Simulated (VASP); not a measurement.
A convergence study with VASP on HfO2 (space group no. 225 when undisturbed): a few settings are varied, all else stays as given below, so the limit is that of these other settings. One atom is moved off its site, so that forces are finite.

```
HfO2
1.0
    0.00000     2.53238     2.53238
    2.53238     0.00000     2.53238
    2.53238     2.53238     0.00000
Hf O
1 2
Direct
  0.00987   0.00987   0.99013
  0.25000   0.25000   0.25000
  0.75000   0.75000   0.75000
```

Calculation: PBE GGA, VASP's PBE PAW potentials (set 64) (plane waves; VASP). The last row used: 400 eV cut-off, 8×8×8 Γ-centred mesh, Fermi-Dirac smearing of 0.020 eV, potentials Hf_pv O.

Unless said otherwise, spin-orbit coupling is left out, though it shifts the bands of the heavy elements here. Gaps are read on the run's mesh, which can miss a band edge.

| setting | E (eV/atom) | pressure (GPa) | largest force (eV/Å) | gap on the mesh (eV) | irreducible k-points |
|---|---|---|---|---|---|
| EDIFF = 1E-01 | -10.1041 | -16.80 | 0.292 | 3.840 | 59 |
| EDIFF = 1E-02 | -10.0923 | (withheld) | (withheld) | 3.830 | 59 |
| EDIFF = 1E-03 | -10.0923 | -4.33 | 0.266 | 3.830 | 59 |
| EDIFF = 1E-04 | -10.0923 | (withheld) | 0.266 | (withheld) | 59 |
| EDIFF = 1E-05 | -10.0923 | -4.70 | 0.266 | 3.820 | 59 |
| EDIFF = 1E-06 | -10.0923 | -4.70 | 0.266 | 3.820 | 59 |
| EDIFF = 1E-07 | -10.0923 | -4.70 | 0.266 | 3.820 | 59 |
| EDIFF = 1E-08 | -10.0923 | -4.70 | 0.266 | 3.820 | 59 |
| EDIFF = 1E-10 | -10.0923 | -4.70 | 0.266 | 3.820 | 59 |
| EDIFF = 1E-12 | -10.0923 | -4.70 | 0.266 | 3.820 | 59 |

### Question
Some entries are withheld; supply them.

### Answer

- EDIFF = 1E-02, pressure (GPa): -4.55
- EDIFF = 1E-02, largest force (eV/Å): 0.267
- EDIFF = 1E-04, pressure (GPa): -4.68
- EDIFF = 1E-04, gap on the mesh (eV): 3.821

Left out are rungs that failed or repeat a setting and relaxations that didn't move; long series are thinned to 24 rows.

The structure is a typed HfO2 crystal (space group no. 225). The cell was not relaxed at this level, it is distorted from the ideal structure.
